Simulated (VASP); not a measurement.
Output of a VASP run:

OSZICAR:
```
       N       E                     dE             d eps       ncg     rms          rms(c)
DAV:   1     0.418077622579E+02    0.41808E+02   -0.69612E+03   971   0.130E+03
DAV:   2    -0.150716936185E+02   -0.56879E+02   -0.53016E+02  1087   0.408E+02
DAV:   3    -0.186210230156E+02   -0.35493E+01   -0.34954E+01  1054   0.792E+01
DAV:   4    -0.186675003055E+02   -0.46477E-01   -0.46406E-01   986   0.580E+00
DAV:   5    -0.186678605856E+02   -0.36028E-03   -0.35842E-03  1029   0.462E-01    0.274E+01
DAV:   6    -0.165195901260E+02    0.21483E+01   -0.16795E+01  1116   0.348E+01    0.243E+01
DAV:   7    -0.163987039576E+02    0.12089E+00   -0.90140E-01  1129   0.887E+00    0.159E+01
DAV:   8    -0.164016934439E+02   -0.29895E-02   -0.59731E-02  1017   0.385E+00    0.316E+00
DAV:   9    -0.164000245395E+02    0.16689E-02   -0.59445E-03  1022   0.679E-01    0.597E-01
DAV:  10    -0.164001913376E+02   -0.16680E-03   -0.58439E-04  1103   0.271E-01    0.112E-01
DAV:  11    -0.164001827756E+02    0.85620E-05   -0.41439E-05  1118   0.730E-02    0.217E-02
DAV:  12    -0.164001825739E+02    0.20166E-06   -0.27440E-06   814   0.209E-02
   1 F= -.16400183E+02 E0= -.16400144E+02  d E =-.781085E-04
```

File OUTCAR:
```
------------------------ aborting loop because EDIFF is reached ----------------------------------------
  FORCE on cell =-STRESS in cart. coord.  units (eV):
  Direction    XX          YY          ZZ          XY          YZ          ZX
  --------------------------------------------------------------------------------------
  Total        0.0089398      0.0089398      0.0089398     -0.0000000      0.0000000     -0.0000000
  in kB        0.5041854      0.5041854      0.5041854     -0.0000000      0.0000000     -0.0000000
  external PRESSURE =       0.5041854 kB  Pullay stress =       0.0000000 kB
  volume of cell :       28.41
      direct lattice vectors                 reciprocal lattice vectors
     0.000000000  2.421805134  2.421805134    -0.206457569  0.206457569  0.206457569
     2.421805134  0.000000000  2.421805134     0.206457569 -0.206457569  0.206457569
     2.421805134  2.421805134  0.000000000     0.206457569  0.206457569 -0.206457569
  FREE ENERGIE OF THE ION-ELECTRON SYSTEM (eV)
  ---------------------------------------------------
  free  energy   TOTEN  =       -16.4001825739 eV

  energy  without entropy=      -16.4001044654  energy(sigma->0) =      -16.40014352
```
(Selected blocks of OUTCAR.)

**POSCAR**
```
ErN
1
    0.0000000000     2.4218051340     2.4218051340
    2.4218051340     0.0000000000     2.4218051340
    2.4218051340     2.4218051340     0.0000000000
Er N
1 1
Direct
  0.0000000000   0.0000000000   0.0000000000
  0.5000000000   0.5000000000   0.5000000000
```

### Question
Write an INCAR and KPOINTS that could have produced this output.

### Answer
This is not unique; one that fits is the input of the run itself, PBE GGA, plane waves, VASP's PBE PAW potentials (set 64).

### KPOINTS
```
Automatic
0
Gamma
8 8 8
0 0 0
```

INCAR:
```
# general
SYSTEM   =  ErN
PREC     =  Accurate
ENCUT    =  500   # plane-wave cut-off (eV)
LREAL    =  .FALSE.
LASPH    =  .TRUE.   # aspherical one-centre terms

# electronic loop
EDIFF    =  1E-6   # SCF stop (eV)
NELM     =  100
ALGO     =  Normal   # blocked Davidson
LMAXMIX  =  6

# smearing
ISMEAR   =  0   # Gaussian
SIGMA    =  0.05   # width (eV)

# functional
GGA      =  PE   # PBE

# output
LWAVE    =  .TRUE.
LCHARG   =  .FALSE.
```

POTCAR, in this order: Er_3 N (PBE.64 set). Program: vasp_std.

The 4f electrons are frozen in the core of the lanthanide potential, so 4f levels, which can set the real gap, and their magnetism are missing.

The structure comes from a computed database's ErN entry (Fm-3m); how it stands against other phases isn't given here. It was relaxed first.
